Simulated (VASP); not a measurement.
Calculation: r2SCAN meta-GGA, VASP's PBE PAW potentials (set 64) (plane waves; VASP). For the first row: Numerical set-up: 400 eV cut-off, 10×10×10 Γ-centred mesh, tetrahedra with Blöchl corrections, potentials Pd Ge_d.

```tsv
system	energy (eV/atom)
Ge2Pd (hypothetical crystal, relaxed from the fluorite structure, space group Fm-3m)	-17.0333
Pd (fcc)	-22.9475
Ge (diamond)	-13.8670
```

The references are the elements' solids at the same level; no temperature or zero-point terms are added.

What is the formation energy per atom of Ge2Pd in this hypothetical fluorite structure?

The references average (1×(-22.9475) + 2×(-13.8670))/3 = -16.8938 eV, so the formation energy is -17.0333 − (-16.8938) = -0.139 eV/atom.
